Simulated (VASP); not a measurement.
Data:

```
Li2Se
1.0
    0.00000     2.97431     2.97431
    2.97431     0.00000     2.97431
    2.97431     2.97431     0.00000
Li Se
2 1
Cartesian
  1.48716   1.48716   1.48716
  4.46147   4.46147   4.46147
  0.00000   0.00000   0.00000
```

Level of theory: PBEsol GGA, VASP's PBE PAW potentials (set 64) (plane waves; VASP 6.6.1). Settings: 520 eV cut-off, 8×8×8 Γ-centred mesh, Gaussian smearing of 0.010 eV, potentials Li_sv Se.

Task: Give the electronic dielectric tensor ε∞ (DFPT, local fields included).

Result: 
```
4.43  0.00  0.00
0.00  4.43  0.00
0.00  0.00  4.43
```

Task: Give the Born effective charges.

Result: 
```csv
atom,Z*xx,Z*yy,Z*zz,mean
Li1,0.94,0.94,0.94,0.94
Li2,0.94,0.94,0.94,0.94
Se3,-1.88,-1.88,-1.88,-1.88
```

The compound is Li2Se in the antifluorite structure. It was relaxed first.
